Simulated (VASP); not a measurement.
# BeTe in VASP 6.6.1, single-point calculation

INCAR

```
TIME = 2
EDIFF = 1E-7
IBRION = -1
LASPH = .TRUE.
PREC = Accurate
METAGGA = R2SCAN
ENCUT = 520
NSW = 0
LWAVE = .FALSE.
LCHARG = .FALSE.
NBANDS = 11
LREAL = .FALSE.
NELM = 56
ALGO = Damped
ISIF = 2
SIGMA = 0.01
ISMEAR = 0
```

KPOINTS

```
KPOINTS created by Atomic Simulation Environment
0
Gamma
8 8 8
0 0 0
```

POSCAR

```
Be Te
 1.0000000000000000
     0.0000000000000000    2.9134823341999998    2.9134823341999998
     2.9134823341999998    0.0000000000000000    2.9134823341999998
     2.9134823341999998    2.9134823341999998    0.0000000000000000
 Be  Te
   1   1
Cartesian
  0.0000000000000000  0.0000000000000000  0.0000000000000000
  1.4567411670999999  1.4567411670999999  1.4567411670999999
```

The recommended PBE PAW datasets give the neutral cell 8 valence electrons.

Command

```
mpirun -np 1 vasp_std
```

OSZICAR

```
N       E                     dE             d eps       ncg     rms           ort
DAV:   1     0.128725919056E+02    0.12873E+02   -0.35371E+03   319   0.667E+02
DAV:   2    -0.235395630074E+02   -0.36412E+02   -0.34994E+02   319   0.123E+02
DAV:   3    -0.301604104295E+02   -0.66208E+01   -0.64487E+01   319   0.543E+01
DAV:   4    -0.314009725569E+02   -0.12406E+01   -0.12202E+01   319   0.249E+01
DAV:   5    -0.316498014668E+02   -0.24883E+00   -0.24543E+00   319   0.103E+01
SDA:   6    -0.305174513041E+02    0.11324E+01   -0.45292E+00   319   0.226E+00   0.000E+00
DMP:   7    -0.304285581992E+02    0.88893E-01   -0.10404E+01   319   0.520E+00  -0.310E+00
DMP:   8    -0.300529859833E+02    0.37557E+00   -0.32399E+01   319   0.162E+01  -0.868E+00
DMP:   9    -0.286602701506E+02    0.13927E+01   -0.11473E+02   319   0.574E+01  -0.289E+01
DMP:  10    -0.240527160402E+02    0.46076E+01   -0.39640E+02   319   0.198E+02  -0.940E+01
...
DMP:  48    -0.305703372216E+02   -0.51036E-01   -0.35524E-01   319   0.178E-01   0.197E-01
DMP:  49    -0.305976497692E+02   -0.27313E-01   -0.20907E-01   319   0.105E-01   0.953E-02
DMP:  50    -0.306117631545E+02   -0.14113E-01   -0.13575E-01   319   0.679E-02   0.360E-02
DMP:  51    -0.306184576649E+02   -0.66945E-02   -0.10919E-01   319   0.546E-02  -0.640E-04
DMP:  52    -0.306212314372E+02   -0.27738E-02   -0.11586E-01   319   0.579E-02  -0.273E-02
DMP:  53    -0.306216299527E+02   -0.39852E-03   -0.15371E-01   319   0.769E-02  -0.535E-02
DMP:  54    -0.306207289783E+02    0.90097E-03   -0.22429E-01   319   0.112E-01  -0.863E-02
DMP:  55    -0.306182058739E+02    0.25231E-02   -0.34492E-01   319   0.172E-01  -0.137E-01
DMP:  56    -0.306144535068E+02    0.37524E-02   -0.52510E-01   319   0.263E-01  -0.210E-01
   1 F= -.30614454E+02 E0= -.30614454E+02  d E =-.226448E-34
```

Standard output (part)

```
POSCAR found type information on POSCAR BeTe
 POSCAR found :  2 types and       2 ions
 LDA part: xc-table for (None), standard interpolation
 POSCAR, INCAR and KPOINTS ok, starting setup
 WAVECAR not read
 entering main loop
 final diagonalization occupied
|     The electronic self-consistency was not achieved in the given           |
|     number of steps (NELM). The forces and other quantities evaluated       |
|     might not be reliable so examine the results carefully. If you find     |
|     spurious results, we suggest increasing NELM, if you were close to      |
|     convergence or switching to a different ALGO or adjusting the           |
|     density mixing parameters otherwise.                                    |
```

It didn't converge.

The fault: damping step far too long.

The run took about 1.8 min on one core of a shared host (Intel Xeon Platinum 8488C) and held 0.2 GiB at most.
